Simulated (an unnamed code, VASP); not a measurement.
# Cross-check of GeS2 (1T-GeS2 bilayer, AA) between VASP and the unnamed code, part 2 of 2

Wanted: the spread between two codes on one cell, functional and k mesh. Of the first pair: The structure shown is the start of the unnamed-code relaxation below; VASP solves that cell, so the two are compared at the walk's first step.

VASP 6.6.1 and the unnamed code.

So far: The structure; the unnamed code: relaxation, PBEsol with D3(BJ).

**3. VASP: single point, PBEsol with D3(BJ), start cell, pair 1**

Level of this step: PBEsol with D3(BJ); plane waves and PAW (S, Ge_d) (VASP).

The same cell, functional, mesh and smearing now go to VASP, with its own data sets.

Lines of VASP's logs that name or quote its potential files are left out.

INCAR

```
SYSTEM = GeS2
PREC = Accurate
ENCUT = 410
EDIFF = 1E-06
NELM = 120
ISMEAR = -1
SIGMA = 0.05
LREAL = .FALSE.
ALGO = Normal
GGA = PS
IVDW = 12
NBANDS = 32
LORBIT = 11
LWAVE = .FALSE.
LCHARG = .FALSE.
ISIF = 2
LDIPOL = .TRUE.
IDIPOL = 3
DIPOL = 0.5 0.5 0.5
LVHAR = .TRUE.
LASPH = .TRUE.
GGA_COMPAT = .FALSE.
EFERMI = MIDGAP
NELMDL = -8
KPAR = 2
```

POSCAR

```
GeS2
1.0
    3.4500000000      0.0000000000      0.0000000000
   -1.7250000000      2.9877880000      0.0000000000
    0.0000000000      0.0000000000     44.1777090000
S Ge
4 2
Direct
    0.6666666109      0.3333332218      0.4255539824
    0.3333332218      0.6666664435      0.4660462135
    0.6666666109      0.3333332218      0.5339537639
    0.3333332218      0.6666664435      0.5744460176
    0.0000000000      0.0000000000      0.4458000980
    0.0000000000      0.0000000000      0.5541999020
```

KPOINTS

```
Automatic mesh
0
Gamma
12 12 1
0 0 0
```

Potentials, in the order of the species: S and Ge_d (PBE family, release 64).

Started as:

```bash
mpirun -np 2 vasp_std
```

Numbers of over 12 decimals in the logs are rounded to 6 here.

What it wrote:

```text
[banner, memory and clock lines left out]
running    2 mpi-ranks, on    1 nodes
 distrk:  each k-point on    1 cores,    2 groups
 distr:  one band on    1 cores,    1 groups

 POSCAR found type information on POSCAR S Ge
 POSCAR found :  2 types and       6 ions
|                                                                             |
|               ----> ADVICE to this user running VASP <----                  |
|                                                                             |
|     You enforced a specific xc type in the INCAR file but a different       |
|     [... a line on the potential file left out ...]
|     I HOPE YOU KNOW WHAT YOU ARE DOING!                                     |
|                                                                             |

 LDA part: xc-table for (Slater+PW92), standard interpolation
 POSCAR, INCAR and KPOINTS ok, starting setup
 FFT: planning ... GRIDC
 FFT: planning ... GRID_SOFT
 FFT: planning ... GRID
 WAVECAR not read
 entering main loop
       N       E                     dE             d eps       ncg     rms          rms(c)
DAV:   1     0.462531664867E+03    0.46253E+03   -0.21241E+04  1416   0.151E+03
DAV:   2     0.499866776702E+02   -0.41254E+03   -0.40398E+03  1648   0.342E+02
DAV:   3    -0.208762841801E+02   -0.70863E+02   -0.69771E+02  1736   0.153E+02
DAV:   4    -0.240117035332E+02   -0.31354E+01   -0.31138E+01  1576   0.415E+01
DAV:   5    -0.241235630378E+02   -0.11186E+00   -0.11176E+00  1888   0.683E+00
DAV:   6    -0.241263954921E+02   -0.28325E-02   -0.28319E-02  1848   0.895E-01
DAV:   7    -0.241264763800E+02   -0.80888E-04   -0.80883E-04  1920   0.157E-01
DAV:   8    -0.241264800143E+02   -0.36343E-05   -0.36342E-05  1856   0.307E-02    0.233E+01
DAV:   9    -0.231320906853E+02    0.99439E+00   -0.16313E+00  1720   0.123E+01    0.145E+01
DAV:  10    -0.229739232931E+02    0.15817E+00   -0.14233E+00  1880   0.675E+00    0.148E+00
DAV:  11    -0.229341384772E+02    0.39785E-01   -0.30835E-01  1624   0.496E+00    0.978E-01
DAV:  12    -0.229353758754E+02   -0.12374E-02   -0.12218E-02  1760   0.798E-01    0.643E-01
DAV:  13    -0.229353039281E+02    0.71947E-04   -0.92873E-04  1808   0.475E-01    0.392E-01
DAV:  14    -0.229350508515E+02    0.25308E-03   -0.77428E-04  1776   0.213E-01    0.967E-02
[...]
DAV:  20    -0.229352740102E+02   -0.36793E-04   -0.38508E-06  1192   0.799E-03    0.923E-03
DAV:  21    -0.229352878626E+02   -0.13852E-04   -0.34376E-07  1056   0.373E-03    0.553E-03
DAV:  22    -0.229353101034E+02   -0.22241E-04   -0.10099E-06  1040   0.417E-03    0.148E-03
DAV:  23    -0.229353149972E+02   -0.48938E-05   -0.13400E-07  1056   0.277E-03    0.859E-04
DAV:  24    -0.229353234868E+02   -0.84895E-05   -0.12126E-07  1016   0.261E-03    0.151E-03
DAV:  25    -0.229353248378E+02   -0.13511E-05   -0.75737E-08  1040   0.215E-03    0.497E-04
DAV:  26    -0.229353270624E+02   -0.22246E-05   -0.44235E-08  1040   0.120E-03    0.599E-04
DAV:  27    -0.229353279236E+02   -0.86121E-06   -0.23380E-08  1016   0.122E-03
   1 F= -.24380943E+02 E0= -.24380932E+02  d E =-.222745E-04
```

From OUTCAR (step 3):

```text
ion  position               nearest neighbor table
   1  0.667  0.333  0.426-   5 2.18   5 2.18   5 2.18   2 2.68   2 2.68   2 2.68
   2  0.333  0.667  0.466-   5 2.18   5 2.18   5 2.18   1 2.68   1 2.68   1 2.68
   3  0.667  0.333  0.534-   6 2.18   6 2.18   6 2.18   4 2.68   4 2.68   4 2.68
   4  0.333  0.667  0.574-   6 2.18   6 2.18   6 2.18   3 2.68   3 2.68   3 2.68
   5  0.000  0.000  0.446-   2 2.18   1 2.18   1 2.18   2 2.18   2 2.18   1 2.18
   6  0.000  0.000  0.554-   4 2.18   3 2.18   3 2.18   4 2.18   4 2.18   3 2.18

  LATTYP: Found a hexagonal cell.
 ALAT       =     3.4500000000
 C/A-ratio  =    12.8051330435

 Subroutine GETGRP returns: Found 12 space group operations
 (whereof 12 operations were pure point group operations)

The static configuration has the point symmetry D_3d.

 Found     19 irreducible k-points:

   k-points           NKPTS =     19   k-points in BZ     NKDIM =     19   number of bands    NBANDS=     32

   dimension x,y,z NGX =    24 NGY =   24 NGZ =  294
   dimension x,y,z NGXF=    48 NGYF=   48 NGZF=  588

   ENCUT  =  410.0 eV  30.13 Ry    5.49 a.u.   5.70  5.70 72.94*2*pi/ulx,y,z

   NELECT =      52.0000    total number of electrons

 k-points in reciprocal lattice and weights: Automatic mesh
   0.00000000  0.00000000  0.00000000       0.007
   0.08333333  0.00000000  0.00000000       0.042
   0.16666667  0.00000000  0.00000000       0.042
   0.25000000  0.00000000  0.00000000       0.042
   0.33333333  0.00000000  0.00000000       0.042
   0.41666667 -0.00000000  0.00000000       0.042
   0.50000000  0.00000000  0.00000000       0.021
   0.08333333  0.08333333  0.00000000       0.042
   0.16666667  0.08333333  0.00000000       0.083
[...]
0.33333333  0.25000000  0.00000000       0.083
   0.33333333  0.33333333  0.00000000       0.014

 dipolmoment           0.000000      0.000000      0.000007 electrons x Angstroem

 average (electrostatic) potential at core
       1 -94.4614       2 -94.4552       3 -94.4551       4 -94.4612       5 -82.3697
       6 -82.3696

 E-fermi :  -2.3183

 k-point     1 :       0.0000    0.0000    0.0000
  band No.  band energies     occupation
    ...
     22      -5.9758      2.00000
     23      -5.9305      2.00000
     24      -5.9305      2.00000
     25      -4.3029      2.00000
     26      -3.5547      2.00000
     27      -1.9727      0.00199
     28      -1.7980      0.00006
     29      -0.3286      0.00000
     30      -0.0208      0.00000
     31       1.1233      0.00000
    ...

 k-point     2 :       0.0833    0.0000    0.0000
  band No.  band energies     occupation
    ...
     22      -5.7299      2.00000
     23      -5.1963      2.00000
     24      -5.1646      2.00000
     25      -3.8063      2.00000
     26      -3.1103      2.00000
     27      -1.3368      0.00000
     28      -1.2596      0.00000
     29      -0.1221      0.00000
     30       0.0475      0.00000
     31       1.0416      0.00000
    ...

 k-point     3 :       0.1667    0.0000    0.0000
  band No.  band energies     occupation
    ...
     22      -5.8348      2.00000
     23      -4.4973      2.00000
     24      -4.4314      2.00000
     25      -3.4425      2.00000
     26      -2.7654      1.99974
     27      -0.8262      0.00000
     28      -0.6631      0.00000
     29       0.2535      0.00000
     30       0.4929      0.00000
     31       1.5688      0.00000
    ...

 Edisp (eV)   -1.44562

  Total      27.18618    27.18619    20.53021    -0.00000     0.00000     0.00000
  in kB      95.65038    95.65040    72.23237    -0.00000     0.00000     0.00000
  external pressure =       87.84 kB  Pullay stress =        0.00 kB

  energy-cutoff  :      410.00
  volume of cell :      455.38
      direct lattice vectors                 reciprocal lattice vectors
     3.450000000  0.000000000  0.000000000     0.289855072  0.167347884  0.000000000
    -1.725000000  2.987788000  0.000000000     0.000000000  0.334695768  0.000000000
     0.000000000  0.000000000 44.177709000     0.000000000  0.000000000  0.022635850

 POSITION                                       TOTAL-FORCE (eV/Angst)
 -----------------------------------------------------------------------------------
      1.72500      0.99593     18.80000         0.000000     -0.000000     -5.818586
      0.00000      1.99186     20.58885         0.000000      0.000000      5.781354
      1.72500      0.99593     23.58885        -0.000000     -0.000000     -5.781354
      0.00000      1.99186     25.37771        -0.000000      0.000000      5.818586
      0.00000      0.00000     19.69443        -0.000000     -0.000000      0.053412
      0.00000      0.00000     24.48328        -0.000000     -0.000000     -0.053412
 -----------------------------------------------------------------------------------
    total drift:                               -0.000000      0.000740      0.001293

  FREE ENERGIE OF THE ION-ELECTRON SYSTEM (eV)
  ---------------------------------------------------
  free  energy   TOTEN  =       -24.3809433554 eV

  energy  without entropy=      -24.3809210808  energy(sigma->0) =      -24.38093222

 vacuum level on the upper side and lower side of the slab         2.720         2.720

 total charge
# of ion       s       p       d       tot
------------------------------------------
    1        1.359   2.481   0.000   3.840
    2        1.359   2.482   0.000   3.842
    3        1.359   2.482   0.000   3.842
    4        1.359   2.481   0.000   3.840
    5        1.038   1.401  10.402  12.841
    6        1.038   1.401  10.402  12.841
--------------------------------------------------
tot          7.512  12.729  20.804  41.045

[... 3 further parts left out ...]
```

**4. Side by side**

Known differences besides the potentials themselves: the unnamed code cuts the interaction across the vacuum, VASP repeats the sheet with a dipole correction (LDIPOL); the cutoff is 420 eV in the unnamed code and 410 eV in VASP; the unnamed code makes its cores anew for this functional, VASP keeps those of its PBE data sets. Total energies have different zeros and are not compared.

Forces (eV/Å; atoms numbered as in POSCAR):

```tsv
atom	unnamed code x, y, z	VASP x, y, z
S1	0.000, 0.000, -5.819	0.000, 0.000, -5.819
S2	0.000, 0.000, 5.783	0.000, 0.000, 5.781
S3	0.000, 0.000, -5.783	0.000, 0.000, -5.781
S4	0.000, 0.000, 5.819	0.000, 0.000, 5.819
Ge5	0.000, 0.000, 0.054	0.000, 0.000, 0.053
Ge6	0.000, 0.000, -0.054	0.000, 0.000, -0.053
```

The forces differ by 0.6 meV/Å r.m.s., which is 0.0 % of the r.m.s. force of 2.734 eV/Å (both taken over all components). Where the cell holds vacuum, a pressure given here is an average over it and none of the material.

**5. The unnamed code: relaxation, PBEsol with D3(BJ)**

This run makes the geometry at which the two programs are then compared.

The structure compared here is the end of the unnamed-code relaxation.

This is the run of step 2 again, met here at its other cell.

**6. VASP: single point, PBEsol with D3(BJ), relaxed cell, pair 2**

The same cell, functional, mesh and smearing now go to VASP, with its own data sets.

INCAR is that of step 3.

POSCAR

```
GeS2
1.0
    3.3741769539      0.0000000000      0.0000000000
   -1.6870884769      2.9221229589      0.0000000000
    0.0000000000      0.0000000000     44.1777087641
S Ge
4 2
Direct
    0.6666666667      0.3333333333      0.4060769013
    0.3333333333      0.6666666667      0.4690748512
    0.6666666667      0.3333333333      0.5309251488
    0.3333333333      0.6666666667      0.5939230987
    0.0000000000      0.0000000000      0.4375885958
    0.0000000000      0.0000000000      0.5624114042
```

KPOINTS is that of step 3.

Started as:

```bash
mpirun -np 2 vasp_std
```

What it wrote:

```text
[banner, memory and clock lines left out]
running    2 mpi-ranks, on    1 nodes
[...]
[... a notice as in an earlier step ...]

 LDA part: xc-table for (Slater+PW92), standard interpolation
 POSCAR, INCAR and KPOINTS ok, starting setup
[...]
entering main loop
       N       E                     dE             d eps       ncg     rms          rms(c)
DAV:   1     0.435365813589E+03    0.43537E+03   -0.20883E+04  1400   0.150E+03
DAV:   2     0.386031028095E+02   -0.39676E+03   -0.38836E+03  1624   0.345E+02
DAV:   3    -0.267122283732E+02   -0.65315E+02   -0.64910E+02  1752   0.150E+02
DAV:   4    -0.294335270627E+02   -0.27213E+01   -0.27127E+01  1536   0.392E+01
[...]
DAV:  25    -0.289197312822E+02   -0.14367E-05   -0.18689E-08  1016   0.783E-04    0.168E-04
DAV:  26    -0.289197325150E+02   -0.12328E-05   -0.21425E-08  1000   0.575E-04    0.619E-05
DAV:  27    -0.289197328373E+02   -0.32232E-06   -0.59698E-09   968   0.449E-04
   1 F= -.30282286E+02 E0= -.30282201E+02  d E =-.170385E-03
```

OUTCAR, selected parts (step 6):

```text
 Edisp (eV)   -1.36255

  Total      -0.14767    -0.14767    -0.14280    -0.00000     0.00000     0.00000
  in kB      -0.54318    -0.54318    -0.52524    -0.00000     0.00000     0.00000
  external pressure =       -0.54 kB  Pullay stress =        0.00 kB

 POSITION                                       TOTAL-FORCE (eV/Angst)
 -----------------------------------------------------------------------------------
      1.68709      0.97404     17.93955         0.000000     -0.000000      0.004422
     -0.00000      1.94808     20.72265         0.000000     -0.000000     -0.009944
      1.68709      0.97404     23.45506        -0.000000      0.000000      0.009944
     -0.00000      1.94808     26.23816        -0.000000      0.000000     -0.004422
      0.00000      0.00000     19.33166         0.000000      0.000000     -0.003285
      0.00000      0.00000     24.84605        -0.000000     -0.000000      0.003285
 -----------------------------------------------------------------------------------
    total drift:                                0.000000     -0.000000      0.000000

  FREE ENERGIE OF THE ION-ELECTRON SYSTEM (eV)
  ---------------------------------------------------
  free  energy   TOTEN  =       -30.2822861634 eV

  energy  without entropy=      -30.2821157786  energy(sigma->0) =      -30.28220097

[... 1 part as in an earlier step ...]

[... 2 further parts left out ...]
[key lines of the parts left out:]
E-fermi :  -3.0527
```

**7. Comparison**

Compared:

```tsv
quantity	unnamed code	VASP	difference
gap on the k mesh (eV)	0.581	0.582	-0.001
```

The largest component of a force difference here is 9 meV/Å. A gap on the mesh is an upper bound, since the band edges may lie between its points. Where the cell holds vacuum, a pressure given here is an average over it and none of the material.

**8. Results**

```
r.m.s. force difference (single point, PBEsol with D3(BJ), start cell, pair 1)           : 0.021 % of the r.m.s. force
difference in gap on the k mesh (single point, PBEsol with D3(BJ), relaxed cell, pair 2) : -6.2e-4 eV
```

In words: The difference in gap on the k mesh is -6.2e-4 eV (single point, PBEsol with D3(BJ), relaxed cell, pair 2), within the 0.08 eV picked in this series as the mark of a large difference. Such differences can come from data sets, numerical settings and the points named under the comparisons, not from the functional's error against experiment.

[Lines on the potential files, build, host, timing and source positions are cut from VASP's logs without a mark.]

[Logs are printed without paths, hosts, clocks, repeated set-up lines and the standing remarks that a program may print on its own settings, such as how far it seeks lower states.]

[Hosts, paths, dates, database ids (printed as entryN), source tags and the programs' standing remarks are cut or masked in the printed files.]

[VASP runs that did not converge can be left out without a line of their own.]
